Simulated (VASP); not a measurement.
Crystal: Ta2SiO3.

```
Ta Si O
1.0
     4.53273    0.00000    0.00000
    -2.26636    3.92546    0.00000
     0.00000    0.00000    4.89542
Ta Si O
2 1 3
Direct
  0.66667 0.33333 0.80115
  0.33333 0.66667 0.19885
  0.00000 0.00000 0.50000
  0.50000 0.50000 0.00000
  0.00000 0.50000 0.00000
  0.50000 0.00000 0.00000
```

The cell was built by a generator and needn't be a form met in nature.

| Property | Result |
| --- | --- |
| Program | VASP 6.6.1 |
| Task | relaxation of cell and atoms |
| Functional | PBE |
| Potentials or basis | VASP PAW PBE potentials, release 64 (Ta_pv, Si, O) |
| Cutoff | 520 eV |
| k mesh | 4 × 4 × 3 |
| Occupations | gaussian, width 0.15 eV |
| Spin | no spin polarisation |

At the start: pressure 97.6 GPa; volume 14.52 Å³/atom.

**Question.** Where does the relaxation end?

**Answer.** Over 19 steps the energy falls by 1592.0 meV/atom and the volume is 16.34 Å³/atom (+12.6 %); space group P-3m1 (No. 164, to 0.05 Å).

The path:
```tsv
step	energy change (eV)	largest force (eV/Å)	pressure (GPa)	volume (Å³)
1	0.0000	28.2973	97.62	87.10
2	31.2668	0.2560	-37.37	252.97
3	15.4753	2.1672	-30.86	182.63
4	8.3892	3.4393	-32.37	153.24
5	-2.3278	7.3340	-30.73	117.08
6	-7.3430	6.8884	-17.31	101.35
7	-8.6561	3.3135	-0.33	94.05
8	-8.7352	1.3815	7.89	91.69
9	-8.7377	1.7872	6.30	92.10
10	-9.4862	0.1358	0.07	99.83
11	-9.5136	0.2087	-1.19	101.89
12	-9.5138	0.1557	-1.27	101.70
13	-9.5134	0.1241	-1.21	101.51
14	-9.5233	0.6496	1.32	99.97
15	-9.5234	0.6314	1.15	100.09
16	-9.5304	0.5004	0.87	99.83
17	-9.5453	0.2507	0.42	99.04
18	-9.5505	0.1918	-0.22	97.44
19	-9.5522	0.0402	-0.11	98.05
```

Final structure:
```xyz
6
Lattice="4.9581 0.0000 0.0000 -2.4791 4.2939 0.0000 0.0000 0.0000 4.6057" Properties=species:S:1:pos:R:3 pbc="T T T"
Ta    2.4791    1.4313    3.3943
Ta    0.0000    2.8626    1.2115
Si    0.0000    0.0000    2.3029
O     1.2395    2.1469    0.0000
O    -1.2395    2.1469    0.0000
O     2.4791    0.0000    0.0000
```

Caveat: the k mesh is coarse (spacing up to 0.43 Å⁻¹), so the values aren't converged; the relaxation stopped at a loose force limit of 0.08 eV/Å, so its end isn't a converged minimum.

The PBE cell relaxation behind this (6 atoms in its input) took 3.3 min (wall time) on 2 MPI ranks of Intel Xeon Platinum 8488C (Sapphire Rapids). Command: `mpirun -np 2 vasp_std > vasp.out`. The host was shared, so the time is rough.
